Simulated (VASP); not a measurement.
OSZICAR of a VASP run on In31P31:

OSZICAR:
```
...
RMM:   5    -0.245071814333E+03   -0.28637E-03   -0.36904E-03   332   0.113E-01    0.587E-02
RMM:   6    -0.245071833641E+03   -0.19308E-04   -0.85442E-04   371   0.515E-02    0.484E-02
RMM:   7    -0.245071841797E+03   -0.81564E-05   -0.17617E-04   316   0.224E-02    0.140E-02
RMM:   8    -0.245071847037E+03   -0.52393E-05   -0.67900E-05   266   0.121E-02
   2 F= -.24507185E+03 E0= -.24507185E+03  d E =-.294329E+00
       N       E                     dE             d eps       ncg     rms          rms(c)
DAV:   1    -0.245144755282E+03   -0.72913E-01   -0.16623E+00   364   0.229E+00    0.891E-01
RMM:   2    -0.245151260185E+03   -0.65049E-02   -0.13218E-01   314   0.737E-01    0.241E-01
RMM:   3    -0.245152397272E+03   -0.11371E-02   -0.27851E-02   330   0.345E-01    0.177E-01
RMM:   4    -0.245151830850E+03    0.56642E-03   -0.55392E-03   314   0.153E-01    0.472E-02
RMM:   5    -0.245151967137E+03   -0.13629E-03   -0.17800E-03   340   0.789E-02    0.438E-02
RMM:   6    -0.245151971851E+03   -0.47143E-05   -0.39022E-04   365   0.349E-02    0.357E-02
RMM:   7    -0.245151975114E+03   -0.32625E-05   -0.79310E-05   277   0.154E-02
   3 F= -.24515198E+03 E0= -.24515198E+03  d E =-.374457E+00
       N       E                     dE             d eps       ncg     rms          rms(c)
DAV:   1    -0.245156457241E+03   -0.44854E-02   -0.17695E-01   364   0.749E-01    0.298E-01
RMM:   2    -0.245157151719E+03   -0.69448E-03   -0.14590E-02   314   0.244E-01    0.800E-02
RMM:   3    -0.245157263568E+03   -0.11185E-03   -0.30548E-03   329   0.114E-01    0.568E-02
RMM:   4    -0.245157201413E+03    0.62155E-04   -0.62722E-04   314   0.511E-02    0.153E-02
RMM:   5    -0.245157217177E+03   -0.15764E-04   -0.20349E-04   337   0.263E-02    0.147E-02
RMM:   6    -0.245157217466E+03   -0.28942E-06   -0.38943E-05   229   0.117E-02
   4 F= -.24515722E+03 E0= -.24515722E+03  d E =-.379699E+00
       N       E                     dE             d eps       ncg     rms          rms(c)
DAV:   1    -0.245251976758E+03   -0.94760E-01   -0.37239E+00   332   0.288E+00    0.918E-01
RMM:   2    -0.245267022941E+03   -0.15046E-01   -0.22470E-01   314   0.884E-01    0.203E-01
RMM:   3    -0.245272469120E+03   -0.54462E-02   -0.58903E-02   332   0.429E-01    0.292E-01
RMM:   4    -0.245272331790E+03    0.13733E-03   -0.62075E-03   344   0.171E-01    0.265E-01
RMM:   5    -0.245271793923E+03    0.53787E-03   -0.17383E-03   316   0.804E-02    0.179E-01
RMM:   6    -0.245271896363E+03   -0.10244E-03   -0.57013E-03   332   0.838E-02    0.922E-02
RMM:   7    -0.245271585233E+03    0.31113E-03   -0.93857E-04   317   0.429E-02    0.348E-02
RMM:   8    -0.245271624201E+03   -0.38968E-04   -0.73917E-04   323   0.302E-02    0.586E-02
RMM:   9    -0.245271595560E+03    0.28641E-04   -0.24084E-04   300   0.198E-02    0.153E-02
RMM:  10    -0.245271597218E+03   -0.16579E-05   -0.23933E-05   203   0.899E-03
   5 F= -.24527160E+03 E0= -.24527160E+03  d E =-.114380E+00
       N       E                     dE             d eps       ncg     rms          rms(c)
DAV:   1    -0.245270482753E+03    0.11128E-02   -0.18980E+01   314   0.659E+00    0.251E+00
RMM:   2    -0.245349538672E+03   -0.79056E-01   -0.11986E+00   314   0.203E+00    0.463E-01
RMM:   3    -0.245380337960E+03   -0.30799E-01   -0.32813E-01   337   0.995E-01    0.778E-01
RMM:   4    -0.245379503779E+03    0.83418E-03   -0.32691E-02   342   0.391E-01    0.774E-01
RMM:   5    -0.245376669465E+03    0.28343E-02   -0.80960E-03   318   0.180E-01    0.576E-01
RMM:   6    -0.245377068551E+03   -0.39909E-03   -0.41876E-02   340   0.212E-01    0.293E-01
RMM:   7    -0.245375246157E+03    0.18224E-02   -0.34634E-03   315   0.951E-02    0.123E-01
RMM:   8    -0.245375258467E+03   -0.12310E-04   -0.11451E-02   340   0.993E-02    0.212E-01
RMM:   9    -0.245374873867E+03    0.38460E-03   -0.28475E-03   322   0.601E-02    0.392E-02
RMM:  10    -0.245374924837E+03   -0.50970E-04   -0.38589E-04   329   0.271E-02    0.442E-02
RMM:  11    -0.245374888506E+03    0.36331E-04   -0.31585E-05   214   0.109E-02    0.328E-02
RMM:  12    -0.245374865263E+03    0.23243E-04   -0.11242E-04   255   0.101E-02    0.994E-03
RMM:  13    -0.245374866112E+03   -0.84945E-06   -0.11207E-05   191   0.552E-03
   6 F= -.24537487E+03 E0= -.24537487E+03  d E =-.217649E+00
       N       E                     dE             d eps       ncg     rms          rms(c)
DAV:   1    -0.245430931438E+03   -0.56066E-01   -0.59700E+00   346   0.357E+00    0.115E+00
RMM:   2    -0.245455728306E+03   -0.24797E-01   -0.35545E-01   314   0.106E+00    0.254E-01
RMM:   3    -0.245465929686E+03   -0.10201E-01   -0.10287E-01   347   0.517E-01    0.366E-01
RMM:   4    -0.245465648558E+03    0.28113E-03   -0.88784E-03   326   0.195E-01    0.377E-01
RMM:   5    -0.245465094424E+03    0.55413E-03   -0.21221E-03   336   0.922E-02    0.328E-01
RMM:   6    -0.245464505273E+03    0.58915E-03   -0.68207E-03   333   0.849E-02    0.710E-02
RMM:   7    -0.245464708427E+03   -0.20315E-03   -0.13380E-03   329   0.494E-02    0.951E-02
RMM:   8    -0.245464372140E+03    0.33629E-03   -0.15497E-03   328   0.390E-02    0.550E-02
RMM:   9    -0.245464379953E+03   -0.78124E-05   -0.83412E-05   264   0.160E-02
   7 F= -.24546438E+03 E0= -.24546438E+03  d E =-.895138E-01
       N       E                     dE             d eps       ncg     rms          rms(c)
DAV:   1    -0.245467598000E+03   -0.32259E-02   -0.38592E+00   330   0.286E+00    0.903E-01
RMM:   2    -0.245483389010E+03   -0.15791E-01   -0.23028E-01   314   0.851E-01    0.206E-01
RMM:   3    -0.245490014457E+03   -0.66254E-02   -0.67010E-02   346   0.418E-01    0.281E-01
RMM:   4    -0.245489765889E+03    0.24857E-03   -0.56795E-03   325   0.158E-01    0.267E-01
RMM:   5    -0.245489376879E+03    0.38901E-03   -0.15235E-03   328   0.776E-02    0.227E-01
RMM:   6    -0.245489168742E+03    0.20814E-03   -0.52373E-03   333   0.749E-02    0.585E-02
RMM:   7    -0.245489119535E+03    0.49207E-04   -0.36124E-04   324   0.338E-02    0.462E-02
RMM:   8    -0.245489018245E+03    0.10129E-03   -0.46600E-04   300   0.218E-02    0.410E-02
RMM:   9    -0.245489023041E+03   -0.47959E-05   -0.43870E-05   226   0.101E-02
   8 F= -.24548902E+03 E0= -.24548902E+03  d E =-.114157E+00
       N       E                     dE             d eps       ncg     rms          rms(c)
DAV:   1    -0.245505915798E+03   -0.16898E-01   -0.64089E-01   340   0.144E+00    0.503E-01
RMM:   2    -0.245509267701E+03   -0.33519E-02   -0.49062E-02   314   0.462E-01    0.119E-01
RMM:   3    -0.245510066738E+03   -0.79904E-03   -0.10783E-02   338   0.218E-01    0.111E-01
RMM:   4    -0.245509929567E+03    0.13717E-03   -0.13170E-03   314   0.885E-02    0.496E-02
RMM:   5    -0.245509949010E+03   -0.19444E-04   -0.68004E-04   315   0.514E-02    0.234E-02
RMM:   6    -0.245509939984E+03    0.90260E-05   -0.14077E-04   328   0.245E-02    0.169E-02
RMM:   7    -0.245509940283E+03   -0.29872E-06   -0.74174E-05   299   0.139E-02
   9 F= -.24550994E+03 E0= -.24550994E+03  d E =-.209172E-01
       N       E                     dE             d eps       ncg     rms          rms(c)
DAV:   1    -0.245511550026E+03   -0.16100E-02   -0.14726E-01   364   0.689E-01    0.241E-01
RMM:   2    -0.245512326843E+03   -0.77682E-03   -0.11219E-02   314   0.222E-01    0.570E-02
RMM:   3    -0.245512514365E+03   -0.18752E-03   -0.24766E-03   338   0.105E-01    0.541E-02
RMM:   4    -0.245512484186E+03    0.30179E-04   -0.30384E-04   314   0.426E-02    0.244E-02
RMM:   5    -0.245512489502E+03   -0.53165E-05   -0.16092E-04   315   0.249E-02    0.116E-02
RMM:   6    -0.245512487107E+03    0.23953E-05   -0.31469E-05   209   0.119E-02
  10 F= -.24551249E+03 E0= -.24551249E+03  d E =-.234641E-01
       N       E                     dE             d eps       ncg     rms          rms(c)
DAV:   1    -0.245515328276E+03   -0.28388E-02   -0.28495E-01   324   0.943E-01    0.319E-01
RMM:   2    -0.245517021347E+03   -0.16931E-02   -0.20612E-02   314   0.301E-01    0.689E-02
RMM:   3    -0.245517401674E+03   -0.38033E-03   -0.41976E-03   334   0.142E-01    0.726E-02
RMM:   4    -0.245517382107E+03    0.19567E-04   -0.55340E-04   326   0.589E-02    0.499E-02
RMM:   5    -0.245517369122E+03    0.12985E-04   -0.36166E-04   315   0.343E-02    0.140E-02
RMM:   6    -0.245517363816E+03    0.53065E-05   -0.45670E-05   250   0.162E-02
  11 F= -.24551736E+03 E0= -.24551736E+03  d E =-.487671E-02
       N       E                     dE             d eps       ncg     rms          rms(c)
DAV:   1    -0.245517418547E+03   -0.49425E-04   -0.21297E-02   364   0.259E-01    0.869E-02
RMM:   2    -0.245517556882E+03   -0.13833E-03   -0.16398E-03   314   0.844E-02    0.189E-02
RMM:   3    -0.245517583502E+03   -0.26620E-04   -0.30867E-04   328   0.395E-02    0.219E-02
RMM:   4    -0.245517581216E+03    0.22859E-05   -0.43065E-05   261   0.168E-02
  12 F= -.24551758E+03 E0= -.24551758E+03  d E =-.509411E-02
       N       E                     dE             d eps       ncg     rms          rms(c)
DAV:   1    -0.245518991250E+03   -0.14077E-02   -0.10903E-01   314   0.586E-01    0.178E-01
RMM:   2    -0.245519560534E+03   -0.56928E-03   -0.73865E-03   314   0.182E-01    0.393E-02
RMM:   3    -0.245519721491E+03   -0.16096E-03   -0.17278E-03   341   0.881E-02    0.492E-02
RMM:   4    -0.245519714543E+03    0.69479E-05   -0.19279E-04   317   0.350E-02    0.338E-02
RMM:   5    -0.245519708858E+03    0.56856E-05   -0.15640E-04   315   0.225E-02    0.931E-03
RMM:   6    -0.245519708283E+03    0.57417E-06   -0.21220E-05   199   0.106E-02
  13 F= -.24551971E+03 E0= -.24551971E+03  d E =-.212707E-02
```

Which electronic solver shows in the log?

Each ionic step opens with blocked Davidson (DAV) and goes on with RMM-DIIS (RMM). The INCAR had ALGO = Fast, which combines the two in this order.

Can the final energy be trusted as converged?

The calculation finished and met its thresholds. It stopped with EDIFF = 1E-5, NELM = 100, NSW = 60 and EDIFFG = -0.03 after 13 ionic steps (PBE GGA, plane waves, VASP's PBE PAW potentials (set 64)). The cell is charged, with a uniform compensating background. The supercell is sampled at Γ alone, which is coarse: total energies, pressure and levels can be off, energies of defects by several tenths of an eV.

The cell is a supercell with a defect, built from InP (zinc blende): vac_In-vac_P, charge -2. The run is not spin-polarised, so no state with unpaired spins was tried.
